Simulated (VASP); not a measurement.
Consider the following.

```
CELL_PARAMETERS angstrom
      3.52587     0.00000     0.00000
      0.00000     3.52587     0.00000
      0.00000     0.00000     3.52587
ATOMIC_POSITIONS crystal
  Al 0.00000 0.00000 0.00000
  Ni 0.00000 0.50000 0.50000
  Ni 0.50000 0.00000 0.50000
  Ni 0.50000 0.50000 0.00000
```

Computed with PBE GGA, VASP's PBE PAW potentials (set 64) (plane waves; VASP). Settings: 300 eV cut-off, 8×8×8 Γ-centred mesh, Fermi-Dirac smearing of 0.10 eV, potentials Al Ni.

At this cut-off the stress carries a Pulay error, which pulls relaxed volumes low. Energy and stress use the plane-wave basis of the starting cell. The run has a spin-polarised start.

Q: The ions, cell shape and volume are relaxed. Which structure does the run end with?

A: 
```
CELL_PARAMETERS angstrom
      3.56481     0.00000     0.00000
      0.00000     3.56481     0.00000
      0.00000     0.00000     3.56481
ATOMIC_POSITIONS crystal
  Al 0.00000 0.00000 0.00000
  Ni 0.00000 0.50000 0.50000
  Ni 0.50000 0.00000 0.50000
  Ni 0.50000 0.50000 0.00000
```
Space group Pm-3m (221), at a tolerance of 0.03 Å. The cell ends with 0.01 μB, on the sites 0.00 0.00 0.00 0.00 μB, so this is in effect the non-magnetic state. Ni₃Al is a weak itinerant ferromagnet, and Fermi-Dirac smearing as broad as 0.10 eV can quench its small moment, so the run doesn't show that the ground state is non-magnetic.

Q: How do energy and volume change from the first to the last step?

A: The energy (σ→0) changes by -6.7 meV/atom and the volume by +3.4 %, in 3 ionic steps.

The structure comes from a computed database's AlNi3 entry; how it stands against other phases isn't given here. This run relaxes it. Symmetry was kept, so distortions that lower it aren't found. The run is one of a series of settings (EDIFFG = -0.01, IBRION = 2, ISIF = 3, NSW = 50 against the base run), some of them coarse on purpose.
